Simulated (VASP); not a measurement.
Output of a VASP run:

File OUTCAR:
```
 ion  position               nearest neighbor table
   1  0.000  0.000  0.000-   2 3.28   2 3.28   3 3.28   3 3.28   2 3.28   3 3.28
   2  0.750  0.750  0.750-   1 3.28   1 3.28   1 3.28
   3  0.250  0.250  0.250-   1 3.28   1 3.28   1 3.28
  LATTYP: Found a trigonal (rhomboedric) cell.
 ALAT       =     7.9139508268
 COS(alpha) =     0.8252889285
 Subroutine PRICEL returns:
 Original cell was already a primitive cell.
 Subroutine GETGRP returns: Found 12 space group operations
The static configuration has the point symmetry D_3d.
The dynamic configuration has the point symmetry D_3d.
 Subroutine INISYM returns: Found 12 space group operations
 Subroutine IBZKPT returns following result:
 Found     19 irreducible k-points:

 Following reciprocal coordinates:
            Coordinates               Weight
  0.000000  0.000000  0.000000      1.000000
  0.200000  0.000000 -0.000000      6.000000
  0.400000 -0.000000  0.000000      6.000000
  0.200000  0.200000 -0.000000      6.000000
  0.400000  0.200000  0.000000     12.000000
 -0.400000  0.200000 -0.000000     12.000000
 -0.200000  0.200000  0.000000      6.000000
  0.400000  0.400000  0.000000      6.000000
 -0.400000  0.400000  0.000000      6.000000
  0.200000  0.200000  0.200000      2.000000
  0.400000  0.200000  0.200000      6.000000
 -0.400000  0.200000  0.200000      6.000000
 -0.200000  0.200000  0.200000      6.000000
  0.400000  0.400000  0.200000      6.000000
 -0.400000  0.400000  0.200000     12.000000
 -0.200000  0.400000  0.200000     12.000000
 -0.400000 -0.400000  0.200000      6.000000
  0.400000  0.400000  0.400000      2.000000
 -0.400000  0.400000  0.400000      6.000000
   k-points           NKPTS =     19   k-points in BZ     NKDIM =     19   number of bands    NBANDS=     13
   number of dos      NEDOS =    301   number of ions     NIONS =      3
   total plane-waves  NPLWV = 216000
   dimension x,y,z NGX =    60 NGY =   60 NGZ =   60
   dimension x,y,z NGXF=   120 NGYF=  120 NGZF=  120
   ions per type =               1   2
   PREC   = accura    normal or accurate (medium, high low for compatibility)
   ISTART =      0    job   : 0-new  1-cont  2-samecut
   ICHARG =      2    charge: 1-file 2-atom 10-const
   ISPIN  =      1    spin polarized calculation?
   LNONCOLLINEAR =      F non collinear calculations
   LSORBIT =      F    spin-orbit coupling
   INIWAV =      1    electr: 0-lowe 1-rand  2-diag
   ENCUT  =  480.0 eV  35.28 Ry    5.94 a.u.  14.14 14.14 14.14*2*pi/ulx,y,z
   NELM   =    100;   NELMIN=  2; NELMDL= -5     # of ELM steps
   EDIFF  = 0.1E-05   stopping-criterion for ELM
   LREAL  =      F    real-space projection
   NLSPLINE    = F    spline interpolate recip. space projectors
   LMAXMIX     =    4 max onsite mixed and CHGCAR
   VOSKOWN=      0    Vosko Wilk Nusair interpolation
   EDIFFG = -.2E-01   stopping-criterion for IOM
   NSW    =     60    number of steps for IOM
   NBLOCK =      1;   KBLOCK =     60    inner block; outer block
   IBRION =      2    ionic relax: 0-MD 1-quasi-New 2-CG
   NFREE  =      1    steps in history (QN), initial steepest desc. (CG)
   ISIF   =      3    stress and relaxation
   ISYM   =      2    0-nonsym 1-usesym 2-fastsym
   TEIN   =    0.0    initial temperature
   TEBEG  =    0.0;   TEEND  =   0.0 temperature during run
   SMASS  =  -3.00    Nose mass-parameter (am)
   PSTRESS=    0.0 pullay stress
   NELECT =      18.0000    total number of electrons
   EFERMI =   0.00;   METHOD = LEGACY
   ISMEAR =     0;   SIGMA  =   0.05  broadening in eV -4-tet -1-fermi 0-gaus
   IALGO  =     38    algorithm
   LDIAG  =      T    sub-space diagonalisation (order eigenvalues)
   IMIX   =      4    mixing-type and parameters
     AMIX     =   0.40;   BMIX     =  1.00
     AMIX_MAG =   1.60;   BMIX_MAG =  1.00
     AMIN     =   0.10
   GGA     = PE    functional components
   VOSKOWN =     0    Vosko Wilk Nusair interpolation
   LHFCALC =     F    Hartree Fock is set to
...
```

**OSZICAR**
```
...
DAV:   6    -0.863979985641E+01    0.11331E-05   -0.30974E-05   554   0.324E-02    0.153E-02
DAV:   7    -0.863980130953E+01   -0.14531E-05   -0.37161E-06   559   0.132E-02    0.356E-03
DAV:   8    -0.863980158383E+01   -0.27430E-06   -0.62741E-07   397   0.569E-03
  12 F= -.86398016E+01 E0= -.86398016E+01  d E =-.839503E-03
       N       E                     dE             d eps       ncg     rms          rms(c)
DAV:   1    -0.864252027894E+01   -0.27190E-02   -0.22503E-01   494   0.247E+00    0.248E-01
DAV:   2    -0.864105268571E+01    0.14676E-02   -0.88286E-03   539   0.607E-01    0.144E-01
DAV:   3    -0.864041142042E+01    0.64127E-03   -0.11947E-03   564   0.183E-01    0.647E-02
DAV:   4    -0.864029255866E+01    0.11886E-03   -0.15132E-04   615   0.682E-02    0.569E-02
DAV:   5    -0.864026346122E+01    0.29097E-04   -0.64802E-05   564   0.428E-02    0.356E-02
DAV:   6    -0.864026529661E+01   -0.18354E-05   -0.63901E-06   514   0.167E-02    0.112E-02
DAV:   7    -0.864026552581E+01   -0.22920E-06   -0.18039E-06   376   0.834E-03
  13 F= -.86402655E+01 E0= -.86402655E+01  d E =-.463942E-03
       N       E                     dE             d eps       ncg     rms          rms(c)
DAV:   1    -0.866063352597E+01   -0.20368E-01   -0.19933E+00   494   0.733E+00    0.733E-01
DAV:   2    -0.864807650532E+01    0.12557E-01   -0.78457E-02   534   0.181E+00    0.452E-01
DAV:   3    -0.864255837095E+01    0.55181E-02   -0.96596E-03   569   0.527E-01    0.196E-01
DAV:   4    -0.864127972046E+01    0.12787E-02   -0.16012E-03   605   0.213E-01    0.164E-01
DAV:   5    -0.864098985163E+01    0.28987E-03   -0.64733E-04   569   0.134E-01    0.116E-01
DAV:   6    -0.864100581505E+01   -0.15963E-04   -0.65907E-05   514   0.545E-02    0.263E-02
DAV:   7    -0.864100531927E+01    0.49579E-06   -0.21636E-05   564   0.265E-02    0.931E-03
DAV:   8    -0.864100551644E+01   -0.19717E-06   -0.13417E-06   377   0.808E-03
  14 F= -.86410055E+01 E0= -.86410055E+01  d E =-.120393E-02
       N       E                     dE             d eps       ncg     rms          rms(c)
DAV:   1    -0.864332428439E+01   -0.23190E-02   -0.23006E-01   494   0.249E+00    0.250E-01
DAV:   2    -0.864185874546E+01    0.14655E-02   -0.90508E-03   534   0.613E-01    0.147E-01
DAV:   3    -0.864121199254E+01    0.64675E-03   -0.11781E-03   574   0.182E-01    0.658E-02
DAV:   4    -0.864108237412E+01    0.12962E-03   -0.16233E-04   630   0.698E-02    0.559E-02
DAV:   5    -0.864105036292E+01    0.32011E-04   -0.69205E-05   554   0.440E-02    0.360E-02
DAV:   6    -0.864105204930E+01   -0.16864E-05   -0.74443E-06   529   0.180E-02    0.106E-02
DAV:   7    -0.864105221637E+01   -0.16707E-06   -0.19393E-06   386   0.863E-03
  15 F= -.86410522E+01 E0= -.86410522E+01  d E =-.125063E-02
       N       E                     dE             d eps       ncg     rms          rms(c)
DAV:   1    -0.864109406581E+01   -0.42017E-04   -0.37161E-01   494   0.325E+00    0.284E-01
DAV:   2    -0.864178554170E+01   -0.69148E-03   -0.14198E-02   554   0.741E-01    0.126E-01
DAV:   3    -0.864154470852E+01    0.24083E-03   -0.33625E-04   619   0.126E-01    0.785E-02
DAV:   4    -0.864141368594E+01    0.13102E-03   -0.29935E-04   579   0.896E-02    0.372E-02
DAV:   5    -0.864141138157E+01    0.23044E-05   -0.23787E-05   559   0.299E-02    0.243E-02
DAV:   6    -0.864141148890E+01   -0.10733E-06   -0.31565E-06   534   0.109E-02
  16 F= -.86414115E+01 E0= -.86414115E+01  d E =-.359273E-03
```

### OUTCAR
```
------------------------ aborting loop because EDIFF is reached ----------------------------------------
  FORCE on cell =-STRESS in cart. coord.  units (eV):
  Direction    XX          YY          ZZ          XY          YZ          ZX
  --------------------------------------------------------------------------------------
  Total        0.0209444      0.0209444     -0.0110059      0.0000000      0.0000000      0.0000000
  in kB        0.2253352      0.2253352     -0.1184097      0.0000000      0.0000000      0.0000000
  external PRESSURE =       0.1107535 kB  Pullay stress =       0.0000000 kB
  volume of cell :      148.92
      direct lattice vectors                 reciprocal lattice vectors
     2.329134051  1.344725764  7.924455095     0.214672058  0.123940975  0.042063886
    -2.329134051  1.344725764  7.924455095    -0.214672058  0.123940975  0.042063886
    -0.000000000 -2.689452614  7.924455110     0.000000000 -0.247881949  0.042063869
 POSITION                                       TOTAL-FORCE (eV/Angst)
 -----------------------------------------------------------------------------------
      0.00000      0.00000      0.00000         0.000000     -0.000000      0.000000
     -0.00000     -0.00000     17.71171         0.000000      0.000000     -0.008199
     -0.00000     -0.00000      6.06165        -0.000000     -0.000000      0.008199
 -----------------------------------------------------------------------------------
    total drift:                                0.000000     -0.000000      0.000000
  FREE ENERGIE OF THE ION-ELECTRON SYSTEM (eV)
  ---------------------------------------------------
  free  energy   TOTEN  =        -8.6414114889 eV

  energy  without entropy=       -8.6414114889  energy(sigma->0) =       -8.64141149

 reached required accuracy - stopping structural energy minimisation
```
(Selected blocks of OUTCAR.)

POSCAR:
```
PbI2
1
    2.3390449255     1.3504478303     7.4388021336
   -2.3390449255     1.3504478303     7.4388021336
    0.0000000000    -2.7008966842     7.4388021358
Pb I
1 2
Direct
  0.0000000000   0.0000000000   0.0000000000
  0.7496940979   0.7496940979   0.7496940979
  0.2503059021   0.2503059021   0.2503059021
```

### Question
Write an INCAR and KPOINTS that could have produced this output.

### Answer
One answer among several that fit: the input of the run itself, PBE GGA, plane waves, VASP's PBE PAW potentials (set 64).

**KPOINTS**
```
Automatic mesh
0
Gamma
5 5 5
0 0 0
```

**INCAR**
```
# general
SYSTEM   =  PbI2
PREC     =  Accurate
ENCUT    =  480
LREAL    =  .FALSE.
LASPH    =  .TRUE.

# electronic loop
EDIFF    =  1E-6
NELM     =  100
ALGO     =  Normal
LMAXMIX  =  4

# smearing
ISMEAR   =  0
SIGMA    =  0.05

# functional
GGA      =  PE

# ions
IBRION   =  2
NSW      =  60
ISIF     =  3
EDIFFG   =  -0.02

# output
LWAVE    =  .FALSE.
LCHARG   =  .FALSE.
```

POTCAR, in this order: Pb I (PBE.64 set). Program: vasp_std.

Energy and stress use the plane-wave basis of the starting cell.

The structure comes from a computed database's PbI2 entry (R-3m); how it stands against other phases isn't given here. This run relaxes it. Symmetry was kept, so distortions that lower it aren't found. The start is the result of an earlier pass.
